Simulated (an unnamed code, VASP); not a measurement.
**In17Ga3As6P14 (InP/InGaAs (001) superlattice, 14 and 6 atomic planes, on InP): VASP beside the unnamed code**

Wanted: the spread between two codes on one cell, functional and k mesh. The structure shown is the start of the unnamed-code relaxation below; VASP solves that cell, so the two are compared at the walk's first step.

Program: the unnamed code. Level of theory: plane waves, with VASP 6.6.1 beside it; PBE. Results are calculated unless marked as measured.

## 1. Set-up

The cell holds 80 atoms: 34 In, 28 P, 6 Ga and 12 As. Cell: a = 8.429 Å, b = 8.429 Å, c = 29.831 Å, α = 90.0°, β = 90.0°, γ = 90.0°. It derives from InP. Diamond or zinc-blende (001) planes, four atoms a plane, in-plane lattice constant that of InP (5.96 A); 14 planes of InP and 6 of InGaAs (0.47 of its In sites given to Ga at random), plane spacings from the elastic response (2 C12/C11 taken as 1.05); (so at first; earlier steps may have moved the atoms), displaced by a Gaussian of 0.015 A. Lattice constants are starting values near those of PBE. The structure's axis is c.

## 2. The unnamed code: relaxation, PBE

The unnamed code runs on its default PAW (the set named soft_2) files.

The two programs are compared at the cell with which this relaxation starts, whose forces are those of its first step.

input.yaml reads:

```yaml
crystal:
  lattice:
    - [8.42871, 0.0, 0.0]
    - [0.0, 8.42871, 0.0]
    - [0.0, 0.0, 29.83075]
  atoms:
    - { symbol: In, position: [0.00276, 0.00014, 9.0e-05] }
    - { symbol: P, position: [0.24987, 0.99643, 0.05002] }
    - { symbol: In, position: [0.24733, 0.25038, 0.09962] }
    - { symbol: P, position: [0.50193, 0.24967, 0.14985] }
    - { symbol: In, position: [0.24809, 0.75114, 0.09981] }
    - { symbol: P, position: [0.5011, 0.75144, 0.15024] }
    - { symbol: In, position: [0.49958, 0.99663, 0.99941] }
    - { symbol: P, position: [0.75149, 0.0018, 0.0506] }
    - { symbol: In, position: [0.99902, 0.99825, 0.20025] }
    - { symbol: P, position: [0.25155, 4.0e-05, 0.24974] }
    - { symbol: In, position: [0.2476, 0.24963, 0.30036] }
    - { symbol: P, position: [0.49837, 0.24916, 0.34956] }
    - { symbol: In, position: [0.24942, 0.74679, 0.29944] }
    - { symbol: P, position: [0.49899, 0.74944, 0.34944] }
    - { symbol: In, position: [0.50001, 0.99823, 0.20064] }
    - { symbol: P, position: [0.74944, 0.00261, 0.25048] }
    - { symbol: In, position: [0.00023, 0.9979, 0.3985] }
    - { symbol: P, position: [0.24729, 0.99948, 0.44962] }
    - { symbol: In, position: [0.24861, 0.24908, 0.50084] }
    - { symbol: P, position: [0.50049, 0.24784, 0.54973] }
    - { symbol: In, position: [0.24825, 0.74566, 0.49955] }
    - { symbol: P, position: [0.49856, 0.75004, 0.55032] }
    - { symbol: In, position: [0.50009, 0.9984, 0.40039] }
    - { symbol: P, position: [0.74613, 0.99783, 0.45022] }
    - { symbol: In, position: [0.00263, 0.99942, 0.59899] }
    - { symbol: P, position: [0.25045, 0.00042, 0.64937] }
    - { symbol: Ga, position: [0.24899, 0.24752, 0.69895] }
    - { symbol: As, position: [0.49909, 0.24909, 0.7491] }
    - { symbol: In, position: [0.24956, 0.74662, 0.69977] }
    - { symbol: As, position: [0.50227, 0.74875, 0.74874] }
    - { symbol: In, position: [0.50046, 0.00082, 0.59928] }
    - { symbol: P, position: [0.75166, 0.99896, 0.64876] }
    - { symbol: In, position: [0.00264, 0.99909, 0.79938] }
    - { symbol: As, position: [0.24585, 0.9993, 0.8494] }
    - { symbol: Ga, position: [0.24993, 0.25119, 0.89993] }
    - { symbol: As, position: [0.49791, 0.25185, 0.95015] }
    - { symbol: Ga, position: [0.25097, 0.74985, 0.89988] }
    - { symbol: As, position: [0.4975, 0.74723, 0.94962] }
    - { symbol: In, position: [0.49869, 0.00032, 0.79791] }
    - { symbol: As, position: [0.74888, 0.9984, 0.85024] }
    - { symbol: In, position: [0.49884, 0.49889, 0.99998] }
    - { symbol: P, position: [0.75063, 0.49631, 0.04926] }
    - { symbol: In, position: [0.75093, 0.75034, 0.09984] }
    - { symbol: P, position: [0.00249, 0.74699, 0.14982] }
    - { symbol: In, position: [0.74888, 0.25028, 0.09947] }
    - { symbol: P, position: [0.00027, 0.25442, 0.15011] }
    - { symbol: In, position: [0.00025, 0.50275, 0.00031] }
    - { symbol: P, position: [0.2538, 0.49841, 0.04939] }
    - { symbol: In, position: [0.49631, 0.49829, 0.19881] }
    - { symbol: P, position: [0.75268, 0.5002, 0.25001] }
    - { symbol: In, position: [0.75031, 0.74998, 0.29956] }
    - { symbol: P, position: [0.99731, 0.75272, 0.34945] }
    - { symbol: In, position: [0.75317, 0.25121, 0.299] }
    - { symbol: P, position: [0.99923, 0.24921, 0.34932] }
    - { symbol: In, position: [0.99881, 0.49971, 0.19943] }
    - { symbol: P, position: [0.24847, 0.49996, 0.2497] }
    - { symbol: In, position: [0.49885, 0.50052, 0.3993] }
    - { symbol: P, position: [0.75049, 0.49975, 0.45005] }
    - { symbol: In, position: [0.74653, 0.75285, 0.49919] }
    - { symbol: P, position: [0.00191, 0.74867, 0.54926] }
    - { symbol: In, position: [0.75051, 0.24896, 0.49913] }
    - { symbol: P, position: [0.99929, 0.25234, 0.54844] }
    - { symbol: In, position: [0.99953, 0.50218, 0.39933] }
    - { symbol: P, position: [0.25242, 0.49558, 0.44873] }
    - { symbol: In, position: [0.49867, 0.49805, 0.59889] }
    - { symbol: P, position: [0.75064, 0.49752, 0.64935] }
    - { symbol: Ga, position: [0.75002, 0.74919, 0.70033] }
    - { symbol: As, position: [0.99889, 0.75337, 0.74904] }
    - { symbol: In, position: [0.75052, 0.25022, 0.69886] }
    - { symbol: As, position: [0.00097, 0.25194, 0.74975] }
    - { symbol: In, position: [0.99977, 0.50218, 0.59967] }
    - { symbol: P, position: [0.25041, 0.49439, 0.64913] }
    - { symbol: In, position: [0.50119, 0.49747, 0.79792] }
    - { symbol: As, position: [0.74792, 0.49913, 0.84871] }
    - { symbol: Ga, position: [0.74861, 0.75, 0.89919] }
    - { symbol: As, position: [0.99834, 0.75192, 0.94975] }
    - { symbol: In, position: [0.74741, 0.25027, 0.90002] }
    - { symbol: As, position: [0.99967, 0.24939, 0.94946] }
    - { symbol: Ga, position: [0.00463, 0.49792, 0.79957] }
    - { symbol: As, position: [0.2507, 0.50174, 0.84948] }
kpoints:
  mp_grid: { grid: [2, 2, 1] }
hamiltonian:
  xc: pbe
scf:
  occupations: { method: fermi_dirac, width: 0.025 }
output:
  forces: true
relax:
  f_tol: 0.04
  max_steps: 150
  cell: { fix: [a, b, alpha, beta, gamma] }
```

Run with:

```console
$ dft run input.yaml --threads 5 --pin off --max-ram 81920MiB --backend cuda --events-out ev --progress --plain --runs-dir out
```

Numbers of over 12 decimals in the logs are rounded to 6 here.

Output:

```text
Engine: dft, x86_64-unknown-linux-gnu
Pseudopotentials: kind: paw
Pseudopotential: In, paw, valence charge 13, recommended cutoff 420 eV (normal), In.paw
Pseudopotential: P, paw, valence charge 5, recommended cutoff 420 eV (normal), P.paw
Pseudopotential: Ga, paw, valence charge 13, recommended cutoff 420 eV (normal), Ga.paw
Pseudopotential: As, paw, valence charge 15, recommended cutoff 420 eV (normal), As.paw
Functional definition: PBE
  parameter kappa = 0.804
  parameter beta = 0.066725
  exchange = pbe_x(kappa = kappa, mu = beta*pi^2/3)
  correlation = pbe_c(beta = beta)
device memory: the entry about to start is reckoned to put 24.6 GiB on a device that reports 72.5 GiB free
GPU FFT provider: cuFFT
GPU libraries: cuBLAS 13.8.2, cuFFT 12.4.0, cuSOLVER 12.3.4
Crystal: 80 atoms, lattice volume = 2119.271 Å³
Basis set: ecut = 420 eV, 41311 PW (Γ), exchange–correlation on 120×120×400 points (8 copies of the dense FFT grid, shifted against one another)
Bands: 504, of which v1, the nominal top of the filled ones, is band 420 counted from 1 (419 counted from 0)
Symmetry: 1 space group operations
Space group: P1 (ITA 1), of the structure as read, at distance tolerance 1.3e-4 Å
k-points: 4
Non-local potential: In, projectors of the file, l = 0: 2, l = 1: 2, l = 2: 2, l = 3: 2
Non-local potential: P, projectors of the file, l = 0: 2, l = 1: 2, l = 2: 2
Non-local potential: Ga, projectors of the file, l = 0: 2, l = 1: 2, l = 2: 3, l = 3: 1
Non-local potential: As, projectors of the file, l = 0: 2, l = 1: 2, l = 2: 3, l = 3: 1
PAW form: soft (Blöchl's): semilocal exchange-correlation on the pseudo side does not see the compensation charge
PAW one-centre angular grid: In, 590 points (default); XC on 64 Gauss nodes
PAW one-centre angular grid: P, 110 points (default); XC on 64 Gauss nodes
PAW one-centre angular grid: Ga, 590 points (default); XC on 64 Gauss nodes
PAW one-centre angular grid: As, 590 points (default); XC on 64 Gauss nodes
Initial density: superposition of atomic densities (neutral atoms: chi_scale 0, normalization atom), corrected by the library's trained network
Initial wavefunctions: pseudopotential atomic-orbital guess
GPU buffer pool allocated for 720000 grid points (all kernels)
GPU transforms: local potential and band sums: pruned to the plane-wave sphere, on 60×60×200
Functional: x = pbe(κ = 0.804, μ = 0.219515), c = pbe(β = 0.066725)
SCF iter   1: F=—  HF=-292474.842031 eV  |F-HF|=—  |Δ(HF+E_count)|=         —  Δρ=1.57e-3  dr2=1.04e-1  ethr=1.77e-3  ⟨swp⟩=7.8  Hψ=8804  notcnv=0  defer=54
preconditioner: auto → LDOS  [insulator: Δε(μ)=0.167 eV  Ē_g=13.265 eV  σ=0.025 eV  W_gap=0.93  n_scr=434 (ndim 8)  ℏωp=21.6 eV  f_vac=0.052  D(μ)=1.98/eV (n_scr^D=2)  ε∞_Penn≈3.7  β→1.0]
SCF iter   2: F=—  HF=-292474.824043 eV  |F-HF|=—  |Δ(HF+E_count)|=   1.80e-2  Δρ=1.33e-3  dr2=8.29e-2  ethr=1.23e-5  ⟨swp⟩=3.0  Hψ=4147  notcnv=0  defer=312
SCF iter   3: F=—  HF=-292474.798163 eV  |F-HF|=—  |Δ(HF+E_count)|=   2.59e-2  Δρ=2.34e-4  dr2=3.86e-3  ethr=9.86e-6  ⟨swp⟩=2.0  Hψ=3168  notcnv=0  defer=312
SCF iter   4: F=—  HF=-292474.797839 eV  |F-HF|=—  |Δ(HF+E_count)|=   3.24e-4  Δρ=9.80e-5  dr2=1.04e-3  ethr=4.60e-7  ⟨swp⟩=3.0  Hψ=3460  notcnv=0  defer=312
SCF iter   5: F=—  HF=-292474.796038 eV  |F-HF|=—  |Δ(HF+E_count)|=   1.80e-3  Δρ=3.04e-5  dr2=3.02e-5  ethr=1.24e-7  ⟨swp⟩=2.8  Hψ=3246  notcnv=0  defer=312
SCF iter   6: F=—  HF=-292474.798761 eV  |F-HF|=—  |Δ(HF+E_count)|=   2.72e-3  Δρ=1.03e-5  dr2=2.84e-6  ethr=3.60e-9  ⟨swp⟩=2.8  Hψ=3725  notcnv=0  defer=312
SCF iter   7: F=—  HF=-292474.798763 eV  |F-HF|=—  |Δ(HF+E_count)|=   2.58e-6  Δρ=4.55e-6  dr2=1.24e-6  ethr=3.38e-10  ⟨swp⟩=2.8  Hψ=3530  notcnv=0  defer=312
SCF iter   8: F=-292474.798763 eV  HF=-292474.798763 eV  |F-HF|=4.14e-8  |Δ(HF+E_count)|=   2.37e-7  Δρ=1.36e-6  dr2=6.38e-8  ethr=1.19e-11  ⟨swp⟩=3.0  Hψ=6994  notcnv=0
SCF 1 converged in 8 iterations: F = -292474.798763 eV  dr2 = 6.38e-8
  greatest PAW one-centre occupation: 0.999 electrons in one spin orbital (limit 2), on the As atom at site 67 (counted from 0), in its partial waves of l = 2
relax step   1: F+E_penalty+E_count = -292474.79876350 eV  Δ(F+E_penalty+E_count) = +0.000e0 eV  max|allowed force component| = 1.321e0 eV/Å  Δτ_max = 0.0000 Å  P = +0.326 GPa  Ω = 2119.271 Å³  fix = [a, b, alpha, beta, gamma]  reactions: a +0.431, b +0.679 GPa; alpha -0.029, beta +0.029, gamma +0.003 GPa/rad  (8 SCF iters, dr2 threshold 1.00e-7 eV, accepted)
device memory: the entry about to start is reckoned to put 23.3 GiB (of the 24.6 GiB reckoned in all, the device holds 1.2 GiB already) on a device that reports 72.0 GiB free
GPU FFT provider: cuFFT
GPU libraries: cuBLAS 13.8.2, cuFFT 12.4.0, cuSOLVER 12.3.4
Crystal: 80 atoms, lattice volume = 2111.923 Å³
[...]
--- Relaxed structure (3 steps of the walk, 3 accepted, 1 SCFs on fresh bases) ---
  F+E_penalty+E_count = -292476.18640353 eV   max|allowed force component| = 2.495e-2 eV/Å   (the final SCF, on the basis selected at the relaxed cell)
  cell:  # Å, volume = 2108.9173 Å³
    - [8.42871, 0, 0]
    - [0, 8.42871, 0]
    - [0, 0, 29.685019]
  atoms:
    - { symbol: In, position: [0.0022203, -0.00359645, 0.000480769] }
    - { symbol: P, position: [0.251141, 0.996704, 0.050691] }
    - { symbol: In, position: [0.250243, 0.249030, 0.100021] }
    - { symbol: P, position: [0.500112, 0.249201, 0.150135] }
    - { symbol: In, position: [0.250444, 0.750003, 0.101623] }
    - { symbol: P, position: [0.501320, 0.749694, 0.150821] }
    - { symbol: In, position: [0.497550, 0.996474, 0.999129] }
    - { symbol: P, position: [0.748731, -0.000861699, 0.049273] }
    - { symbol: In, position: [0.999293, 1.000050, 0.200325] }
    - { symbol: P, position: [0.249515, -0.000123283, 0.250226] }
    - { symbol: In, position: [0.249456, 0.249673, 0.300362] }
    - { symbol: P, position: [0.499687, 0.249647, 0.350262] }
    - { symbol: In, position: [0.249515, 0.749217, 0.299998] }
    - { symbol: P, position: [0.499267, 0.749273, 0.350047] }
    - { symbol: In, position: [0.500304, 1.000062, 0.200548] }
    - { symbol: P, position: [0.750050, -8.921747358063187e-5, 0.250541] }
    - { symbol: In, position: [-9.770153755393588e-6, 0.999177, 0.400300] }
    - { symbol: P, position: [0.250093, 1.000100, 0.450280] }
    - { symbol: In, position: [0.250492, 0.248968, 0.500911] }
    - { symbol: P, position: [0.502522, 0.248023, 0.550570] }
    - { symbol: In, position: [0.250390, 0.749866, 0.500021] }
    - { symbol: P, position: [0.497852, 0.750812, 0.550941] }
    - { symbol: In, position: [0.499435, 0.999241, 0.400089] }
    - { symbol: P, position: [0.749376, 0.998238, 0.450035] }
    - { symbol: In, position: [-2.2250266209681874e-5, 1.000218, 0.600082] }
    - { symbol: P, position: [0.247334, 0.012639, 0.651096] }
    - { symbol: Ga, position: [0.246621, 0.251922, 0.696950] }
    - { symbol: As, position: [0.487294, 0.249503, 0.745431] }
    - { symbol: In, position: [0.246995, 0.746885, 0.695777] }
    - { symbol: As, position: [0.509973, 0.749889, 0.743922] }
    - { symbol: In, position: [0.500492, 1.644633253636302e-5, 0.601653] }
    - { symbol: P, position: [0.753144, 0.988239, 0.651432] }
    - { symbol: In, position: [0.00265927, 0.997524, 0.798593] }
    - { symbol: As, position: [0.249796, 0.998452, 0.853475] }
    - { symbol: Ga, position: [0.247188, 0.252103, 0.898595] }
    - { symbol: As, position: [0.487859, 0.251963, 0.947302] }
    - { symbol: Ga, position: [0.247445, 0.747405, 0.898853] }
    - { symbol: As, position: [0.500815, 0.746654, 0.944109] }
    - { symbol: In, position: [0.496613, -0.00287381, 0.798210] }
    - { symbol: As, position: [0.749249, 0.990553, 0.850369] }
    - { symbol: In, position: [0.497471, 0.502514, 1.000459] }
    - { symbol: P, position: [0.749232, 0.499972, 0.049931] }
    - { symbol: In, position: [0.749262, 0.750113, 0.100021] }
    - { symbol: P, position: [-0.00162633, 0.749901, 0.150459] }
    - { symbol: In, position: [0.749175, 0.249001, 0.099738] }
    - { symbol: P, position: [-0.000666024, 0.248999, 0.149801] }
    - { symbol: In, position: [0.00196076, 0.502809, 0.000901883] }
    - { symbol: P, position: [0.250238, 0.502273, 0.051295] }
    - { symbol: In, position: [0.500303, 0.498827, 0.200389] }
    - { symbol: P, position: [0.750132, 0.499157, 0.250365] }
    - { symbol: In, position: [0.750087, 0.749361, 0.300357] }
    - { symbol: P, position: [1.000367, 0.749150, 0.350300] }
    - { symbol: In, position: [0.750046, 0.249739, 0.300481] }
    - { symbol: P, position: [0.999832, 0.249774, 0.350548] }
    - { symbol: In, position: [0.999237, 0.498890, 0.200057] }
    - { symbol: P, position: [0.249416, 0.499042, 0.250033] }
    - { symbol: In, position: [0.499615, 0.499690, 0.400225] }
    - { symbol: P, position: [0.749252, 0.500645, 0.450361] }
    - { symbol: In, position: [0.749003, 0.750014, 0.500910] }
    - { symbol: P, position: [0.0015532, 0.750162, 0.550104] }
    - { symbol: In, position: [0.749231, 0.248950, 0.499508] }
    - { symbol: P, position: [0.997389, 0.249080, 0.549773] }
    - { symbol: In, position: [1.000112, 0.499753, 0.400606] }
    - { symbol: P, position: [0.250508, 0.498800, 0.450569] }
    - { symbol: In, position: [0.500257, 0.498841, 0.600185] }
    - { symbol: P, position: [0.750799, 0.510745, 0.650096] }
    - { symbol: Ga, position: [0.753059, 0.747138, 0.696489] }
    - { symbol: As, position: [0.990769, 0.739054, 0.747406] }
    - { symbol: In, position: [0.752386, 0.251869, 0.697476] }
    - { symbol: As, position: [0.011405, 0.260484, 0.748818] }
    - { symbol: In, position: [0.999440, 0.499119, 0.599608] }
    - { symbol: P, position: [0.248972, 0.486038, 0.649652] }
    - { symbol: In, position: [0.497241, 0.502263, 0.797983] }
    - { symbol: As, position: [0.760600, 0.508038, 0.847039] }
    - { symbol: Ga, position: [0.751889, 0.746717, 0.897284] }
    - { symbol: As, position: [0.998338, 0.748811, 0.945328] }
    - { symbol: In, position: [0.751656, 0.252447, 0.898945] }
    - { symbol: As, position: [1.011216, 0.250268, 0.948643] }
    - { symbol: Ga, position: [0.002735, 0.502243, 0.798329] }
    - { symbol: As, position: [0.239607, 0.501495, 0.850251] }
```

Run time: 11 s. Hardware: 1 × NVIDIA H100 80GB HBM3 with 5 threads of AMD EPYC 7R13 (Zen 3), shared host; peak memory 1.7 GiB.

Reading the cycles: dr2 is the Hartree energy of the density residual (eV), the measure of convergence; HF is the Harris–Foulkes estimate of the energy, which meets the free energy F at convergence.

(Continued in part 2 of 2.)

[Lines on the potential files, build, host, timing and source positions are cut from VASP's logs without a mark.]

[Logs are printed without paths, hosts, clocks, repeated set-up lines and the standing remarks that a program may print on its own settings, such as how far it seeks lower states.]

[Hosts, paths, dates, database ids (printed as entryN), source tags and the programs' standing remarks are cut or masked in the printed files.]

[VASP runs that did not converge can be left out without a line of their own.]
